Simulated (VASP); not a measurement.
Calculation: PBE GGA, VASP's PBE PAW potentials (set 64) (plane waves; VASP 6.6.1).

VASP input:

**POSCAR**
```
Te2Mo
1
    3.5545116696     0.0000001692     0.0000000000
   -1.7772561652     3.0782974740    -0.0000000000
   -0.0000000000     0.0000000000    21.4959042655
Mo Te
1 2
Direct
  0.6666670000   0.3333330000   0.5000000000
  0.3333330000   0.6666670000   0.4158189728
  0.3333330000   0.6666670000   0.5841810272
```

INCAR:
```
SYSTEM = Te2Mo
PREC = Accurate
ENCUT = 400
EDIFF = 1E-6
NELM = 100
ALGO = Normal
LREAL = .FALSE.
LASPH = .TRUE.
ISMEAR = 0
SIGMA = 0.05
GGA = PE
LMAXMIX = 4
LWAVE = .FALSE.
LCHARG = .FALSE.
ICHARG = 11
```

KPOINTS:
```
k-points along high-symmetry lines
30
Line-mode
Reciprocal
  0.000000   0.000000   0.000000 ! GAMMA
  0.500000   0.000000   0.000000 ! M

  0.500000   0.000000   0.000000 ! M
  0.333333   0.333333   0.000000 ! K

  0.333333   0.333333   0.000000 ! K
  0.000000   0.000000   0.000000 ! GAMMA
```

POTCAR, in this order: Mo_sv Te (PBE.64 set). Program: vasp_std. Read from the step before: CHGCAR.

Task: What will the output report for the number of irreducible k-points (NKPTS), largest plane-wave count, number of space-group operations, FFT grid (NGX, NGY, NGZ)?

Result: 
The number of irreducible k-points (NKPTS) is 90. The largest plane-wave count comes out as 4300 and the number of space-group operations is 12. The FFT grid (NGX, NGY, NGZ) comes out as 24 × 24 × 140.

The cell is a sheet with vacuum, built from a generated structure.
